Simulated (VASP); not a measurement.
OSZICAR of a VASP run on ZrS2 (1T layered):

### OSZICAR
```
       N       E                     dE             d eps       ncg     rms          rms(c)
DAV:   1     0.122716079762E+03    0.12272E+03   -0.10727E+04  1600   0.115E+03
DAV:   2    -0.451008707036E+02   -0.16782E+03   -0.16552E+03  2120   0.291E+02
DAV:   3    -0.541383545850E+02   -0.90375E+01   -0.90192E+01  2848   0.631E+01
DAV:   4    -0.543508556341E+02   -0.21250E+00   -0.21241E+00  2264   0.882E+00
DAV:   5    -0.543584560146E+02   -0.76004E-02   -0.75998E-02  2640   0.117E+00    0.163E+01
DAV:   6    -0.465480266934E+02    0.78104E+01   -0.10457E+01  2184   0.225E+01    0.845E+00
DAV:   7    -0.432923891192E+02    0.32556E+01   -0.20898E+00  1856   0.101E+01    0.289E+00
DAV:   8    -0.436397345684E+02   -0.34735E+00   -0.22895E+00  2104   0.936E+00    0.302E+00
DAV:   9    -0.442561821750E+02   -0.61645E+00   -0.24515E-01  1824   0.418E+00    0.136E+00
DAV:  10    -0.440676877942E+02    0.18849E+00   -0.54351E-01  1824   0.601E+00    0.664E-01
DAV:  11    -0.440649390548E+02    0.27487E-02   -0.14800E-02  2088   0.108E+00    0.320E-01
DAV:  12    -0.440645558460E+02    0.38321E-03   -0.68364E-03  2072   0.474E-01    0.271E-01
DAV:  13    -0.440737374587E+02   -0.91816E-02   -0.12346E-02  1624   0.103E+00    0.811E-02
DAV:  14    -0.440745927077E+02   -0.85525E-03   -0.10865E-03  1752   0.378E-01    0.621E-02
DAV:  15    -0.440746552019E+02   -0.62494E-04   -0.90785E-04  2104   0.265E-01    0.218E-02
DAV:  16    -0.440749250112E+02   -0.26981E-03   -0.41874E-04  1648   0.218E-01    0.274E-02
DAV:  17    -0.440750118795E+02   -0.86868E-04   -0.47409E-05  1880   0.625E-02    0.854E-03
DAV:  18    -0.440749812374E+02    0.30642E-04   -0.89121E-06  1080   0.215E-02    0.443E-03
DAV:  19    -0.440749905383E+02   -0.93010E-05   -0.17141E-06   944   0.123E-02
   1 F= -.44074991E+02 E0= -.44074991E+02  d E =-.440750E+02
       N       E                     dE             d eps       ncg     rms          rms(c)
DAV:   1    -0.441172018926E+02   -0.42221E-01   -0.53635E+00  1600   0.111E+01    0.182E+00
DAV:   2    -0.441355286858E+02   -0.18327E-01   -0.19836E-01  1952   0.266E+00    0.628E-01
DAV:   3    -0.441445699581E+02   -0.90413E-02   -0.82799E-03  2032   0.750E-01    0.481E-01
DAV:   4    -0.441431061269E+02    0.14638E-02   -0.37706E-03  2008   0.404E-01    0.803E-02
DAV:   5    -0.441443675680E+02   -0.12614E-02   -0.12403E-03  1680   0.336E-01    0.289E-02
DAV:   6    -0.441443515291E+02    0.16039E-04   -0.23539E-04  1712   0.159E-01    0.351E-02
DAV:   7    -0.441444283250E+02   -0.76796E-04   -0.16780E-04  1696   0.127E-01    0.816E-03
DAV:   8    -0.441444775079E+02   -0.49183E-04   -0.54783E-05  1824   0.781E-02    0.500E-03
DAV:   9    -0.441444790838E+02   -0.15759E-05   -0.15801E-05  1360   0.377E-02
   2 F= -.44144479E+02 E0= -.44144479E+02  d E =-.694885E-01
       N       E                     dE             d eps       ncg     rms          rms(c)
DAV:   1    -0.441457401166E+02   -0.12626E-02   -0.33949E+00  1600   0.883E+00    0.140E+00
DAV:   2    -0.441562939411E+02   -0.10554E-01   -0.12215E-01  1952   0.211E+00    0.499E-01
DAV:   3    -0.441624298954E+02   -0.61360E-02   -0.56470E-03  1992   0.618E-01    0.382E-01
DAV:   4    -0.441614330741E+02    0.99682E-03   -0.24838E-03  1992   0.333E-01    0.661E-02
DAV:   5    -0.441622615764E+02   -0.82850E-03   -0.94674E-04  1648   0.292E-01    0.222E-02
DAV:   6    -0.441622867665E+02   -0.25190E-04   -0.20113E-04  1680   0.149E-01    0.299E-02
DAV:   7    -0.441623489820E+02   -0.62216E-04   -0.11329E-04  1704   0.105E-01    0.748E-03
DAV:   8    -0.441623746606E+02   -0.25679E-04   -0.38741E-05  1728   0.640E-02    0.470E-03
DAV:   9    -0.441623770165E+02   -0.23559E-05   -0.14484E-05  1328   0.361E-02
   3 F= -.44162377E+02 E0= -.44162377E+02  d E =-.873865E-01
```

**Question.** Which electronic solver shows in the log?

**Answer.** It is blocked Davidson (ALGO = Normal, or the opening steps of other solvers). The INCAR had ALGO = Normal.

**Question.** Can the final energy be trusted as converged?

**Answer.** Self-consistency was reached. It stopped with EDIFF = 1E-5, NELM = 100, NSW = 20 and EDIFFG = -0.03 after 3 ionic steps (r2SCAN meta-GGA, plane waves, VASP's PBE PAW potentials (set 64)).

The compound is ZrS2 in the 1T layered structure. This run relaxes the ions in a fixed cell. Symmetry was kept, so distortions that lower it aren't found.
